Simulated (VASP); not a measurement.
Level of theory: PBE GGA with D3 dispersion (Becke-Johnson damping), VASP's PBE PAW potentials (set 64) (plane waves; VASP 6.6.1). For the first row: Settings: 520 eV cut-off, 7×7×7 Γ-centred mesh, Gaussian smearing of 0.050 eV, potentials Li_sv Se.

```
system                energy (eV/atom)
--------------------  ----------------
Li2Se (antifluorite)           -3.9826
Li atom                        -0.3012
Se atom                        -0.8863
```

Atoms are spin-polarised in a large box without symmetry, with the spin fixed by Hund's rule, and may not be in the lowest state of each functional; no zero-point energy is added.

**Question.** What is the cohesive energy per atom of Li$_{2}$Se?

**Answer.** The references average (2×(-0.3012) + 1×(-0.8863))/3 = -0.4962 eV, so the cohesive energy is -0.4962 − (-3.9826) = 3.486 eV/atom.
